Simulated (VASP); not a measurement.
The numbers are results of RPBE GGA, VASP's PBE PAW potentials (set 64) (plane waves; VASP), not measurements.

A VASP calculation is set up with these files.

**INCAR**
```
ISMEAR=-5   ! tetrahedra, Bloechl
PREC=Accurate
ISIF=2   ! forces and stress, cell fixed
EDIFF=1E-7   ! SCF stop (eV)
NELM=100
ENCUT=520   ! plane-wave cut-off (eV)
LMAXMIX=4   ! l cut-off of mixed one-centre charges
GGA=RP   ! RPBE
LREAL=.FALSE.   ! projection in real space or not
SYSTEM=TiN
LORBIT=11
LCHARG=.TRUE.
LASPH=.TRUE.   ! aspherical one-centre terms
NEDOS=601   ! DOS grid
ALGO=Normal   ! blocked Davidson
LWAVE=.FALSE.
```

KPOINTS:
```
kpoints
0
G
 16 16 16
0 0 0
```

POSCAR:
```
TiN
1.0
  0.0000000000   2.1378845919   2.1378845919
  2.1378845919   0.0000000000   2.1378845919
  2.1378845919   2.1378845919   0.0000000000
Ti N
1 1
direct
  0.0000000000   0.0000000000   0.0000000000
  0.5000000000   0.5000000000   0.5000000000
```

POTCAR, in this order: Ti_sv N (PBE.64 set). Program: vasp_std.

Output of the run:

### OSZICAR
```
       N       E                     dE             d eps       ncg     rms          rms(c)
DAV:   1     0.143065837266E+03    0.14307E+03   -0.89406E+03  3488   0.167E+03
DAV:   2    -0.106222887253E+02   -0.15369E+03   -0.14798E+03  3696   0.418E+02
DAV:   3    -0.231802410872E+02   -0.12558E+02   -0.12306E+02  4264   0.117E+02
DAV:   4    -0.238034819089E+02   -0.62324E+00   -0.62053E+00  4808   0.249E+01
DAV:   5    -0.238233756675E+02   -0.19894E-01   -0.19880E-01  4488   0.380E+00    0.177E+01
DAV:   6    -0.189836006145E+02    0.48398E+01   -0.31879E+01  4272   0.702E+01    0.657E+00
DAV:   7    -0.187049436910E+02    0.27866E+00   -0.34540E+00  4116   0.235E+01    0.456E+00
DAV:   8    -0.187572969425E+02   -0.52353E-01   -0.10038E+00  3840   0.145E+01    0.306E+00
DAV:   9    -0.186812423284E+02    0.76055E-01   -0.20619E-01  3852   0.686E+00    0.109E+00
DAV:  10    -0.186767182949E+02    0.45240E-02   -0.66651E-02  3912   0.379E+00    0.439E-01
DAV:  11    -0.186756992023E+02    0.10191E-02   -0.57341E-03  4064   0.996E-01    0.138E-01
DAV:  12    -0.186755761399E+02    0.12306E-03   -0.10854E-03  4644   0.518E-01    0.414E-02
DAV:  13    -0.186755782954E+02   -0.21554E-05   -0.18508E-04  4392   0.193E-01    0.167E-02
DAV:  14    -0.186755751121E+02    0.31833E-05   -0.10152E-05  4044   0.442E-02    0.357E-03
DAV:  15    -0.186755739925E+02    0.11196E-05   -0.16091E-06  4700   0.153E-02    0.185E-03
DAV:  16    -0.186755740874E+02   -0.94824E-07   -0.66955E-08  2008   0.322E-03
   1 F= -.18675574E+02 E0= -.18675574E+02  d E =0.000000E+00
```

OUTCAR:
```
------------------------ aborting loop because EDIFF is reached ----------------------------------------
  FORCE on cell =-STRESS in cart. coord.  units (eV):
  Direction    XX          YY          ZZ          XY          YZ          ZX
  --------------------------------------------------------------------------------------
  Total        0.0153498      0.0153498      0.0153498      0.0000000      0.0000000      0.0000000
  in kB        1.2584359      1.2584359      1.2584359      0.0000000      0.0000000      0.0000000
  external PRESSURE =       1.2584359 kB  Pullay stress =       0.0000000 kB
  volume of cell :       19.54
      direct lattice vectors                 reciprocal lattice vectors
     0.000000000  2.137884592  2.137884592    -0.233876048  0.233876048  0.233876048
     2.137884592  0.000000000  2.137884592     0.233876048 -0.233876048  0.233876048
     2.137884592  2.137884592  0.000000000     0.233876048  0.233876048 -0.233876048
 POSITION                                       TOTAL-FORCE (eV/Angst)
 -----------------------------------------------------------------------------------
      0.00000      0.00000      0.00000        -0.000000     -0.000000      0.000000
      2.13788      2.13788      2.13788         0.000000      0.000000     -0.000000
 -----------------------------------------------------------------------------------
    total drift:                                0.000000     -0.000000     -0.000000
  FREE ENERGIE OF THE ION-ELECTRON SYSTEM (eV)
  ---------------------------------------------------
  free  energy   TOTEN  =       -18.6755740874 eV

  energy  without entropy=      -18.6755740874  energy(sigma->0) =      -18.67557409

 total charge

# of ion       s       p       d       tot
------------------------------------------
    1        2.176   6.214   1.936  10.326
    2        1.251   2.494   0.000   3.745
--------------------------------------------------
tot          3.428   8.708   1.936  14.071
```
(Selected blocks of OUTCAR.)

For a metal the tetrahedron method with Blöchl corrections gives inexact stress and forces.

The compound is TiN in the rock salt structure. It was relaxed first. The electron count is odd and the run is not spin-polarised, which forces a metal.
